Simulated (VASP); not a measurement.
# VBiO4 with r2SCAN: from relaxation to properties, part 2 of 5

Aim: relax VBiO4, then compute properties on the relaxed cell. The start is a computed cell from the Materials Project.

VASP 6.6.1, plane waves and PAW; the level of theory is named at each step.

So far: Set-up; Full relaxation (r2SCAN).

### 2. Full relaxation (r2SCAN) (continued)

Level of this step: r2SCAN, spin-polarised from a ferromagnetic start; plane waves and PAW (V_sv, Bi_d, O) (VASP).

Relaxation path:

| step | energy less that of the first step (eV) | largest force (eV/Å) | pressure (GPa) | volume (Å³) |
| --- | --- | --- | --- | --- |
| 1 | 0.0000 | 0.2111 | 0.15 | 152.07 |
| 2 | -0.0030 | 0.1713 | 1.06 | 152.33 |
| 3 | -0.0053 | 0.0294 | 0.70 | 152.22 |
| 4 | -0.0059 | 0.0159 | -0.55 | 153.42 |
| 5 | -0.0068 | 0.0152 | -0.02 | 152.90 |
| 6 | -0.0068 | 0.0154 | -0.01 | 152.88 |
| 7 | -0.0068 | 0.0129 | 0.00 | 152.88 |
| 8 | -0.0069 | 0.0145 | -0.01 | 152.85 |
| 9 | -0.0069 | 0.0063 | 0.06 | 152.83 |

| conventional cell, symmetrised | before | after | change |
| --- | --- | --- | --- |
| a (Å) | 5.122 | 5.129 | +0.1 % |
| b (Å) | 5.122 | 5.129 | +0.1 % |
| c (Å) | 11.592 | 11.619 | +0.2 % |
| volume (Å³/atom) | 12.67 | 12.74 | +0.5 % |

Final coordinates:

```xyz
12
Lattice="-5.1289 0.0000 0.0000 0.0000 5.1289 0.0000 2.5644 -2.5644 -5.8097" Properties=species:S:1:pos:R:3 pbc="T T T"
V    -2.5644    2.5644    0.0000
V     0.0000    2.5644   -2.9048
Bi    0.0000    0.0000    0.0000
Bi   -2.5644    0.0000   -2.9048
O    -1.8475    1.2876   -0.9183
O     1.2769    3.2814   -3.8231
O    -1.2769    1.8475   -3.8231
O    -3.2814    3.8413   -0.9183
O     0.7169    1.2876   -1.9865
O     1.2769    0.7169   -4.8914
O    -0.7169    3.8413   -1.9865
O    -1.2769   -0.7169   -4.8914
```

A gap read on the k-mesh alone can miss the band edges.

This step gave:

```
electrons                       : 104
bands                           : 73
irreducible k-points            : 14
symmetry operations             : 8
free energy (TOTEN)             : -218.5215 eV
Fermi energy                    : 4.688 eV
pressure                        : 0.06012 GPa
metallic                        : no
valence top at k                : 0.5, 0.25, 0
conduction bottom at k          : 0.5, 0, 0
least direct gap at k           : 0.5, 0, 0.25
SCF cycles over all ionic steps : 71
gap on the k-mesh               : 2.531 eV
least direct gap on the k-mesh  : 2.540 eV
```

The spin moment in the PAW sphere vanishes on all atoms.

It ends with a largest force of 0.006 eV/Å and a pressure of 0.06 GPa.

### 3. Density, ELF and potential (r2SCAN)

A single point on the relaxed cell gives a clean self-consistent state, with density, ELF and potential written out.

File INCAR:

```
SYSTEM = VBiO4
PREC = Accurate
ENCUT = 520
EDIFF = 1E-06
NELM = 100
ISMEAR = 0
SIGMA = 0.05
LREAL = .FALSE.
ALGO = Normal
METAGGA = R2SCAN
LASPH = .TRUE.
NBANDS = 73
ISPIN = 2
MAGMOM = 2 2 0 0 0 0 0 0 0 0 0 0
LMAXMIX = 4
LORBIT = 11
LWAVE = .FALSE.
LCHARG = .TRUE.
ISIF = 2
LELF = .TRUE.
LVHAR = .TRUE.
```

File POSCAR:

```
VBiO4
1.0
   -5.1288868774      0.0000011281      0.0000000000
    0.0000011281      5.1288868774      0.0000000000
    2.5644428747     -2.5644440027     -5.8096790439
V Bi O
2 2 8
Direct
    0.5000000000      0.5000000000      0.0000000000
    0.2500000000      0.7500000000      0.5000000000
    0.0000000000      0.0000000000      0.0000000000
    0.7500000000      0.2500000000      0.5000000000
    0.4392454575      0.3300775793      0.1580624155
    0.0800775793      0.9688169581      0.6580624155
    0.5779848363      0.6892454575      0.6580624155
    0.7188169581      0.8279848363      0.1580624155
    0.0311830419      0.4220151637      0.3419375845
    0.1720151637      0.5607545425      0.8419375845
    0.3107545425      0.9199224207      0.3419375845
    0.6699224207      0.2811830419      0.8419375845
```

File KPOINTS:

```
Automatic mesh
0
Gamma
4 4 4
0 0 0
```

PAW data sets: V_sv, Bi_d and O (PBE family, release 64).

Run with:

```sh
> mpirun -np 8 vasp_std
```

The program printed:

```text
[banner, memory and clock lines left out]
running    8 mpi-ranks, on    1 nodes
 distrk:  each k-point on    8 cores,    1 groups
 distr:  one band on    1 cores,    8 groups

 POSCAR found type information on POSCAR V BiO
 POSCAR found :  3 types and      12 ions
 [... a notice as in an earlier step ...]

 [... a notice as in an earlier step ...]

 LDA part: xc-table for (None), standard interpolation
|                                                                             |
|           W    W    AA    RRRRR   N    N  II  N    N   GGGG   !!!           |
|           W    W   A  A   R    R  NN   N  II  NN   N  G    G  !!!           |
|           W    W  A    A  R    R  N N  N  II  N N  N  G       !!!           |
|           W WW W  AAAAAA  RRRRR   N  N N  II  N  N N  G  GGG   !            |
|           WW  WW  A    A  R   R   N   NN  II  N   NN  G    G                |
|           W    W  A    A  R    R  N    N  II  N    N   GGGG   !!!           |
|                                                                             |
|     The number of bands has been changed from the values supplied in        |
|     The orbitals not found in the WAVECAR file will be initialized with     |
|     random numbers, which is usually adequate. For correlated               |
|     calculations, however, you should redo the groundstate calculation.     |
|     I found NBANDS = 73. Now, NBANDS = 80.                                  |
|                                                                             |

 POSCAR, INCAR and KPOINTS ok, starting setup
 FFT: planning ... GRIDC
 FFT: planning ... GRID_SOFT
 FFT: planning ... GRID
 WAVECAR not read
 entering main loop
       N       E                     dE             d eps       ncg     rms          rms(c)
DAV:   1     0.139979005024E+04    0.13998E+04   -0.52873E+04  4488   0.157E+03
DAV:   2    -0.308927609221E+02   -0.14307E+04   -0.13103E+04  4680   0.497E+02
DAV:   3    -0.261314470838E+03   -0.23042E+03   -0.21973E+03  4896   0.201E+02
DAV:   4    -0.273968146749E+03   -0.12654E+02   -0.12544E+02  5128   0.503E+01
DAV:   5    -0.274351961107E+03   -0.38381E+00   -0.38357E+00  5888   0.936E+00    0.759E+01
DAV:   6    -0.225610443337E+03    0.48742E+02   -0.64061E+01  5312   0.851E+01    0.331E+01
DAV:   7    -0.224323265103E+03    0.12872E+01   -0.65199E+01  4888   0.696E+01    0.334E+01
DAV:   8    -0.219324217683E+03    0.49990E+01   -0.51100E+00  4864   0.148E+01    0.135E+01
DAV:   9    -0.218516304266E+03    0.80791E+00   -0.12012E+00  5208   0.764E+00    0.478E+00
DAV:  10    -0.218529466291E+03   -0.13162E-01   -0.24303E-01  5208   0.306E+00    0.194E+00
DAV:  11    -0.218534623071E+03   -0.51568E-02   -0.12630E-01  5008   0.192E+00    0.130E+00
DAV:  12    -0.218522110401E+03    0.12513E-01   -0.27610E-02  5248   0.129E+00    0.429E-01
DAV:  13    -0.218522803596E+03   -0.69320E-03   -0.33146E-03  5504   0.268E-01    0.147E-01
DAV:  14    -0.218522985033E+03   -0.18144E-03   -0.78803E-04  5464   0.201E-01    0.211E-01
DAV:  15    -0.218522833287E+03    0.15175E-03   -0.20892E-04  5064   0.120E-01    0.514E-02
DAV:  16    -0.218522821137E+03    0.12150E-04   -0.44802E-05  5008   0.392E-02    0.792E-03
DAV:  17    -0.218522821632E+03   -0.49515E-06   -0.64269E-06  4640   0.148E-02
   1 F= -.21852282E+03 E0= -.21852282E+03  d E =-.207877E-20  mag=    -0.0000
```

It took 88 s on 8 MPI ranks of Intel Xeon 6975P-C (Granite Rapids), shared host; peak memory 1.6 GiB; 12 min of CPU time.

From OUTCAR (step 3):

```text
  LATTYP: Found a body centered tetragonal cell.
 ALAT       =     5.1288868774
 C/A-ratio  =     2.2654736526

 Found     14 irreducible k-points:

   k-points           NKPTS =     14   k-points in BZ     NKDIM =     14   number of bands    NBANDS=     80

   ENCUT  =  520.0 eV  38.22 Ry    6.18 a.u.   9.54  9.54 12.73*2*pi/ulx,y,z

   NELECT =     104.0000    total number of electrons

 E-fermi :   4.7254

 spin component 1
 k-point     1 :       0.0000    0.0000    0.0000
  band No.  band energies     occupation
    ...
     48       2.8161      1.00000
     49       3.4993      1.00000
     50       3.7241      1.00000
     51       3.7241      1.00000
     52       3.9582      1.00000
     53       7.1685      0.00000
     54       7.6249      0.00000
     55       7.8669      0.00000
     56       8.1264      0.00000
     57       8.8740      0.00000
    ...

 k-point     2 :       0.2500    0.0000   -0.0000
  band No.  band energies     occupation
    ...
     48       3.1422      1.00000
     49       3.5773      1.00000
     50       3.6126      1.00000
     51       3.6824      1.00000
     52       4.0425      1.00000
     53       7.1993      0.00000
     54       7.5254      0.00000
     55       7.6687      0.00000
     56       7.8074      0.00000
     57       8.5617      0.00000
    ...

 k-point     3 :       0.5000    0.0000   -0.0000
  band No.  band energies     occupation
    ...
     48       3.2276      1.00000
     49       3.3103      1.00000
     50       3.4383      1.00000
     51       3.9193      1.00000
     52       4.3410      1.00000
     53       6.9326      0.00000
     54       7.3738      0.00000
     55       7.7769      0.00000
     56       7.7843      0.00000
     57       8.5093      0.00000
    ...

 k-point     4 :       0.2500    0.2500   -0.0000
  band No.  band energies     occupation
    ...
     48       3.2456      1.00000
     49       3.4000      1.00000
     50       3.6064      1.00000
     51       3.7686      1.00000
     52       4.1932      1.00000
     53       7.2323      0.00000
     54       7.4513      0.00000
     55       7.7073      0.00000
     56       7.9491      0.00000
     57       8.3615      0.00000
    ...

  Total        0.0314723      0.0314723     -0.0293094      0.0000087      0.0000000      0.0000000
  in kB        0.3299445      0.3299445     -0.3072697      0.0000911      0.0000000      0.0000000
  external PRESSURE =       0.1175398 kB  Pullay stress =       0.0000000 kB

  energy-cutoff  :      520.00
  volume of cell :      152.83
      direct lattice vectors                 reciprocal lattice vectors
    -5.128886877  0.000001128  0.000000000    -0.194974080  0.000000043 -0.086063274
     0.000001128  5.128886877  0.000000000     0.000000043  0.194974080 -0.086063274
     2.564442875 -2.564444003 -5.809679044     0.000000000  0.000000000 -0.172126548

 POSITION                                       TOTAL-FORCE (eV/Angst)
 -----------------------------------------------------------------------------------
     -2.56444      2.56444      0.00000         0.000000     -0.000000     -0.000000
      0.00000      2.56444     -2.90484         0.000000     -0.000000     -0.000000
      0.00000      0.00000      0.00000         0.000000     -0.000000     -0.000000
     -2.56444      0.00000     -2.90484         0.000000     -0.000000     -0.000000
     -1.84750      1.28759     -0.91829        -0.000444     -0.007054      0.001121
      1.27686      3.28139     -3.82313         0.007054     -0.000444      0.001121
     -1.27685      1.84750     -3.82313        -0.007054      0.000444      0.001121
     -3.28139      3.84130     -0.91829         0.000444      0.007054      0.001121
      0.71695      1.28759     -1.98655        -0.000444     -0.007054     -0.001121
      1.27686      0.71695     -4.89139         0.007054     -0.000444     -0.001121
     -0.71694      3.84130     -1.98655         0.000444      0.007054     -0.001121
     -1.27686     -0.71695     -4.89139        -0.007054      0.000444     -0.001121
 -----------------------------------------------------------------------------------
    total drift:                               -0.000000      0.000000      0.000000

  FREE ENERGIE OF THE ION-ELECTRON SYSTEM (eV)
  ---------------------------------------------------
  free  energy   TOTEN  =      -218.5228216320 eV

  energy  without entropy=     -218.5228216320  energy(sigma->0) =     -218.52282163

 total charge
# of ion       s       p       d       tot
------------------------------------------
    1        2.390   6.420   3.164  11.974
    2        2.390   6.420   3.164  11.974
    3        1.668   0.662  10.010  12.340
    4        1.668   0.662  10.010  12.340
    5        1.587   3.458   0.000   5.045
    6        1.587   3.458   0.000   5.045
    7        1.587   3.458   0.000   5.045
    8        1.587   3.458   0.000   5.045
    9        1.587   3.458   0.000   5.045
   10        1.587   3.458   0.000   5.045
   11        1.587   3.458   0.000   5.045
   12        1.587   3.458   0.000   5.045
--------------------------------------------------
tot         20.817  41.826  26.348  88.991

 magnetization (x)
# of ion       s       p       d       tot
------------------------------------------
    1       -0.000  -0.000  -0.000  -0.000
    2       -0.000  -0.000  -0.000  -0.000
    3        0.000   0.000   0.000   0.000
    4        0.000   0.000   0.000   0.000
    5        0.000   0.000   0.000   0.000
    6        0.000   0.000   0.000   0.000
    7        0.000   0.000   0.000   0.000
    8        0.000   0.000   0.000   0.000
    9        0.000   0.000   0.000   0.000
   10        0.000   0.000   0.000   0.000
   11        0.000   0.000   0.000   0.000
   12        0.000   0.000   0.000   0.000
--------------------------------------------------
tot          0.000   0.000  -0.000   0.000

[... 3 parts as in an earlier step ...]

[... 10 further parts left out ...]
```

With spin, VASP writes an ELF for each channel.

Numbers from this step:

```yaml
scf_cycles: 17
bands: 80
free_energy_toten: -218.5228 eV
fermi_energy: 4.725 eV
pressure: 0.01175 GPa
least_direct_gap_on_the_k_mesh: 2.541 eV
```

Valence electrons inside each PAW sphere by angular momentum. Sphere charges, by row:

| atom | s (e) | p (e) | d (e) | tot (e) |
| --- | --- | --- | --- | --- |
| V1 | 2.39 | 6.42 | 3.164 | 11.97 |
| V2 | 2.39 | 6.42 | 3.164 | 11.97 |
| Bi3 | 1.668 | 0.662 | 10.01 | 12.34 |
| Bi4 | 1.668 | 0.662 | 10.01 | 12.34 |
| O5 | 1.587 | 3.458 | 0 | 5.045 |
| O6 | 1.587 | 3.458 | 0 | 5.045 |
| O7 | 1.587 | 3.458 | 0 | 5.045 |
| O8 | 1.587 | 3.458 | 0 | 5.045 |
| O9 | 1.587 | 3.458 | 0 | 5.045 |
| O10 | 1.587 | 3.458 | 0 | 5.045 |
| O11 | 1.587 | 3.458 | 0 | 5.045 |
| O12 | 1.587 | 3.458 | 0 | 5.045 |

Valence density in the ac plane of the conventional cell at fractional y = 0.000, with atoms of V and Bi within 0.2 Å of it. It is the smooth field of the valence electrons, not physical close to the nuclei.

Ten steps, logarithmic in the rise over the least value, from '0' (0 e/Å³) to '9' (12 e/Å³), each cell a mean:
```
87521000001368
54211000011235
21111111110112
01111233211111
00112567631100
00014799852000
00013688752000
00012455431000
01222222222210
22344211234432
75444210134446
98432100012379
97410000001269
53210000000134
11100000000111
00001122111000
00001467521000
00013799842100
01234689743210
01344455444421
11343211234321
32221100012223
75310000001256
98520000001479
```
Columns run along a (5.1 Å), rows up along c (11.6 Å), edges of the conventional cell, whose origin can differ from the input's. Atoms in or near the plane, at fractional coordinates: V at (0.50, 0.25), V at (0.00, 0.50), Bi at (0.50, 0.75), Bi at (0.00, 0.00).

Electrostatic potential energy in the ac plane of the conventional cell at fractional y = 0.000, with atoms of V and Bi within 0.2 Å of it. With pseudopotentials it is smooth inside the atoms' cores, unlike the true potential.

Ten even steps from '_' (-83 eV) to '@' (6 eV), each cell a mean:
```
__..++%%@@@@@@@@@@@@@@##::__
==**%%@@@@@@@@@@@@@@@@%%##==
@@@@@@@@@@@@@@@@@@@@@@@@@@@@
@@@@@@@@@@%%%%%%%%@@@@@@@@@@
@@@@@@@@%%++::::==##@@@@@@@@
@@@@@@@@##::______==%%@@@@@@
@@@@@@@@##::____..++%%@@@@@@
@@@@@@@@%%##====**%%@@@@@@@@
@@@@@@@@@@@@@@%%@@@@@@@@@@@@
%%@@@@@@@@@@@@@@@@@@@@@@@@@@
++**%%@@@@@@@@@@@@@@@@%%##++
::--##@@@@@@@@@@@@@@@@%%++::
::==##@@@@@@@@@@@@@@@@%%++--
**##@@@@@@@@@@@@@@@@@@@@%%##
@@@@@@@@@@@@@@@@@@@@@@@@@@@@
@@@@@@@@@@@@@@%%@@@@@@@@@@@@
@@@@@@@@@@##++++**%%@@@@@@@@
@@@@@@@@%%++::::--##@@@@@@@@
@@@@@@@@%%++--::==##@@@@@@@@
@@@@@@@@@@%%****##%%@@@@@@@@
@@@@@@@@@@@@@@@@@@@@@@@@@@@@
%%%%@@@@@@@@@@@@@@@@@@@@@@%%
::==##@@@@@@@@@@@@@@@@%%++::
____==%%@@@@@@@@@@@@@@##::__
```
Columns run along a (5.1 Å; values clipped at the 3rd and 97th percentile), rows up along c (11.6 Å), edges of the conventional cell, whose origin can differ from the input's. Atoms in or near the plane, at fractional coordinates: V at (0.50, 0.25), V at (0.00, 0.50), Bi at (0.50, 0.75), Bi at (0.00, 0.00).

ELF of up spins in the ac plane of the conventional cell at fractional y = 0.000, with atoms of V and Bi within 0.2 Å of it. It is the smooth field of the valence electrons, not physical close to the nuclei.

Ten even steps from '_' (0.01) to '@' (0.78), each cell a mean:
```
==++**--..__________..++++==
**++--......____......::++**
::..____________________..::
____..__..::--==--..__....__
__......--++++++**++......__
______::++++==++==**--______
______..++++====++**--______
______..::==++++++--....____
__::++++==::::::::--++++--..
..--##@@@@**..__==%%@@%%++..
++==++@@@@**::__==%%@@##==++
%%##--==++--____::++++--++%%
%%##::__..____________..++%%
--::....______________....--
__....________________....__
________......__......______
________..::++++--..________
____::::..++%%%%##::..::..__
__--**##==++##%%**--**##++..
__==@@@@%%==------**@@@@##::
__--##%%%%++..__--##%%%%++..
--::::----::____..------::--
++**==..____________..--++++
++==**--____________::++++==
```
Columns run along a (5.1 Å), rows up along c (11.6 Å), edges of the conventional cell, whose origin can differ from the input's. Atoms in or near the plane, at fractional coordinates: V at (0.50, 0.25), V at (0.00, 0.50), Bi at (0.50, 0.75), Bi at (0.00, 0.00).

In this run the pressure is 0.01 GPa, small enough to go on.

(Part 2 of 5 ends here.)

[Lines on the potential files, build, host, timing and source positions are cut from VASP's logs without a mark.]

[Logs are printed without paths, hosts, clocks, repeated set-up lines and the standing remarks that a program may print on its own settings, such as how far it seeks lower states.]

[Hosts, paths, dates, database ids (printed as entryN), source tags and the programs' standing remarks are cut or masked in the printed files.]

[A measured line is paired with the nearest computed mode of its activity, which favours agreement.]

[In band tables of VASP the shares of atoms and orbitals are scaled to a sum of 1 inside the atoms' spheres.]
